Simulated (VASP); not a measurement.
Computed with PBEsol GGA, VASP's PBE PAW potentials (set 64) (plane waves; VASP 6.6.1).

Input for VASP

INCAR:
```
! general
SYSTEM   =  BaTiO3
PREC     =  Accurate
ENCUT    =  520   ! plane-wave cut-off (eV)
LREAL    =  .FALSE.
LASPH    =  .TRUE.   ! aspherical one-centre terms

! electronic loop
EDIFF    =  1E-6
NELM     =  100   ! most electronic steps
ALGO     =  Normal
LMAXMIX  =  4

! smearing
ISMEAR   =  0
SIGMA    =  0.05   ! width (eV)

! functional
GGA      =  PS   ! PBEsol

! ions
IBRION   =  2   ! conjugate gradients
NSW      =  60
ISIF     =  3   ! ions, shape and volume
EDIFFG   =  -0.02

! output
LWAVE    =  .FALSE.
LCHARG   =  .FALSE.
```

### POSCAR
```
BaTiO3
1
    3.9837729849     0.0000000000    -0.0000000000
    0.0000000000     3.9837729849    -0.0000000000
    0.0000000000     0.0000000000     3.9837729849
Ba Ti O
1 1 3
Direct
  0.0000000000   0.0000000000   0.0000000000
  0.5000000000   0.5000000000   0.5000000000
  0.5000000000   0.0000000000   0.5000000000
  0.0000000000   0.5000000000   0.5000000000
  0.5000000000   0.5000000000   0.0000000000
```

File KPOINTS:
```
kpoints
0
Gamma
 5 5 5
```

POTCAR, in this order: Ba_sv Ti_sv O (PBE.64 set). Program: vasp_std.

What VASP printed:

**OUTCAR**
```
 ion  position               nearest neighbor table
   1  0.000  0.000  0.000-   3 2.82   4 2.82   5 2.82   3 2.82   4 2.82   4 2.82   5 2.82   4 2.82
                             3 2.82   5 2.82   3 2.82   5 2.82   2 3.45   2 3.45   2 3.45   2 3.45
   2  0.500  0.500  0.500-   3 1.99   4 1.99   5 1.99   5 1.99   3 1.99   4 1.99   1 3.45   1 3.45
                             1 3.45   1 3.45   1 3.45   1 3.45   1 3.45   1 3.45
   3  0.500  0.000  0.500-   2 1.99   2 1.99   1 2.82   1 2.82   1 2.82   1 2.82
   4  0.000  0.500  0.500-   2 1.99   2 1.99   1 2.82   1 2.82   1 2.82   1 2.82
   5  0.500  0.500  0.000-   2 1.99   2 1.99   1 2.82   1 2.82   1 2.82   1 2.82
  LATTYP: Found a simple cubic cell.
 ALAT       =     3.9837729849
 Subroutine PRICEL returns:
 Original cell was already a primitive cell.
 Subroutine GETGRP returns: Found 48 space group operations
The static configuration has the point symmetry O_h .
The dynamic configuration has the point symmetry O_h .
 Subroutine INISYM returns: Found 48 space group operations
 Subroutine IBZKPT returns following result:
 Found     10 irreducible k-points:

 Following reciprocal coordinates:
            Coordinates               Weight
  0.000000  0.000000  0.000000      1.000000
  0.200000  0.000000  0.000000      6.000000
  0.400000  0.000000  0.000000      6.000000
  0.200000  0.200000  0.000000     12.000000
  0.400000  0.200000  0.000000     24.000000
  0.400000  0.400000  0.000000     12.000000
  0.200000  0.200000  0.200000      8.000000
  0.400000  0.200000  0.200000     24.000000
  0.400000  0.400000  0.200000     24.000000
  0.400000  0.400000  0.400000      8.000000
   k-points           NKPTS =     10   k-points in BZ     NKDIM =     10   number of bands    NBANDS=     24
   number of dos      NEDOS =    301   number of ions     NIONS =      5
   total plane-waves  NPLWV =  27000
   dimension x,y,z NGX =    30 NGY =   30 NGZ =   30
   dimension x,y,z NGXF=    60 NGYF=   60 NGZF=   60
   ions per type =               1   1   3
   PREC   = accura    normal or accurate (medium, high low for compatibility)
   ISTART =      0    job   : 0-new  1-cont  2-samecut
   ICHARG =      2    charge: 1-file 2-atom 10-const
...
```

OSZICAR:
```
       N       E                     dE             d eps       ncg     rms          rms(c)
DAV:   1     0.458669210432E+03    0.45867E+03   -0.21482E+04   480   0.181E+03
DAV:   2     0.809322073913E+00   -0.45786E+03   -0.45006E+03   568   0.498E+02
DAV:   3    -0.499417592769E+02   -0.50751E+02   -0.47356E+02   720   0.149E+02
DAV:   4    -0.521990885775E+02   -0.22573E+01   -0.22564E+01   688   0.290E+01
DAV:   5    -0.522750436847E+02   -0.75955E-01   -0.75953E-01   688   0.401E+00    0.235E+01
DAV:   6    -0.421522031170E+02    0.10123E+02   -0.68468E+01   752   0.761E+01    0.101E+01
DAV:   7    -0.421272665083E+02    0.24937E-01   -0.10133E+01   632   0.228E+01    0.655E+00
DAV:   8    -0.420025300086E+02    0.12474E+00   -0.15195E+00   656   0.121E+01    0.234E+00
DAV:   9    -0.419865332828E+02    0.15997E-01   -0.24526E-01   600   0.407E+00    0.932E-01
DAV:  10    -0.419879068133E+02   -0.13735E-02   -0.10969E-01   616   0.227E+00    0.850E-01
DAV:  11    -0.419790074391E+02    0.88994E-02   -0.74018E-02   648   0.197E+00    0.195E-01
DAV:  12    -0.419785357919E+02    0.47165E-03   -0.35029E-03   560   0.553E-01    0.552E-02
DAV:  13    -0.419787603028E+02   -0.22451E-03   -0.28699E-03   648   0.366E-01    0.125E-01
DAV:  14    -0.419785172799E+02    0.24302E-03   -0.10755E-03   616   0.217E-01    0.261E-02
DAV:  15    -0.419785167172E+02    0.56270E-06   -0.53336E-05   608   0.458E-02    0.751E-03
DAV:  16    -0.419785162549E+02    0.46238E-06   -0.42706E-06   464   0.130E-02
   1 F= -.41978516E+02 E0= -.41978516E+02  d E =-.419785E+02
```

### OUTCAR
```
------------------------ aborting loop because EDIFF is reached ----------------------------------------
  FORCE on cell =-STRESS in cart. coord.  units (eV):
  Direction    XX          YY          ZZ          XY          YZ          ZX
  --------------------------------------------------------------------------------------
  Total        0.0213736      0.0213736      0.0213736     -0.0000000     -0.0000000      0.0000000
  in kB        0.5416321      0.5416321      0.5416321     -0.0000000     -0.0000000      0.0000000
  external PRESSURE =       0.5416321 kB  Pullay stress =       0.0000000 kB
  volume of cell :       63.22
      direct lattice vectors                 reciprocal lattice vectors
     3.983772985  0.000000000  0.000000000     0.251018320  0.000000000  0.000000000
     0.000000000  3.983772985  0.000000000     0.000000000  0.251018320  0.000000000
     0.000000000  0.000000000  3.983772985     0.000000000  0.000000000  0.251018320
 POSITION                                       TOTAL-FORCE (eV/Angst)
 -----------------------------------------------------------------------------------
      0.00000      0.00000      0.00000         0.000000      0.000000      0.000000
      1.99189      1.99189      1.99189         0.000000      0.000000      0.000000
      1.99189      0.00000      1.99189         0.000000      0.000000      0.000000
      0.00000      1.99189      1.99189         0.000000      0.000000      0.000000
      1.99189      1.99189      0.00000         0.000000      0.000000      0.000000
 -----------------------------------------------------------------------------------
    total drift:                                0.000000      0.000000     -0.000000
  FREE ENERGIE OF THE ION-ELECTRON SYSTEM (eV)
  ---------------------------------------------------
  free  energy   TOTEN  =       -41.9785162549 eV

  energy  without entropy=      -41.9785162549  energy(sigma->0) =      -41.97851625

 reached required accuracy - stopping structural energy minimisation
```
(Selected blocks of OUTCAR.)

OUTCAR:
```
 val. band max:        3.6807993934   @ k =   0.4000   0.4000   0.4000

 cond. band min:       5.5228444634   @ k =   0.0000   0.0000   0.0000


 Fermi energy:         4.0880349600

 k-point     1 :       0.0000    0.0000    0.0000
  band No.  band energies     occupation
      1     -52.5151      2.00000
      2     -28.8467      2.00000
      3     -28.8467      2.00000
      4     -28.8467      2.00000
      5     -20.9273      2.00000
      6     -13.0461      2.00000
      7     -12.3577      2.00000
      8     -12.3577      2.00000
      9      -6.1135      2.00000
     10      -6.1135      2.00000
     11      -6.1135      2.00000
     12       1.4860      2.00000
     13       1.4860      2.00000
     14       1.4860      2.00000
     15       2.6687      2.00000
     16       2.6687      2.00000
     17       2.6687      2.00000
     18       3.6705      2.00000
     19       3.6705      2.00000
     20       3.6705      2.00000
     21       5.5228      0.00000
     22       5.5228      0.00000
     23       5.5228      0.00000
     24       7.8290      0.00000

 k-point     2 :       0.2000    0.0000    0.0000
  band No.  band energies     occupation
      1     -52.5146      2.00000
      2     -28.8667      2.00000
      3     -28.8459      2.00000
      4     -28.8459      2.00000
      5     -20.8822      2.00000
      6     -13.0938      2.00000
      7     -12.3435      2.00000
      8     -12.3027      2.00000
      9      -6.0523      2.00000
     10      -6.0523      2.00000
     11      -5.9510      2.00000
     12       0.8607      2.00000
     13       1.3538      2.00000
     14       1.3538      2.00000
     15       2.2797      2.00000
     16       2.2797      2.00000
     17       2.3242      2.00000
     18       2.8225      2.00000
     19       3.4181      2.00000
     20       3.4181      2.00000
     21       5.5805      0.00000
     22       6.2584      0.00000
     23       6.2584      0.00000
     24       7.8332      0.00000
...
```

Unless said otherwise, spin-orbit coupling is left out, though it shifts the bands of the heavy elements here.

The compound is BaTiO3 in the cubic perovskite structure, the ideal cubic form; the compound distorts at low or room temperature. It was relaxed first. The start is the result of an earlier pass. The 5×5×5 mesh leaves out the zone corner R (0.5, 0.5, 0.5), where the valence band of cubic BaTiO3 has its maximum, so the printed valence band maximum is only the highest point on the mesh, and the gap read from it is somewhat too wide.
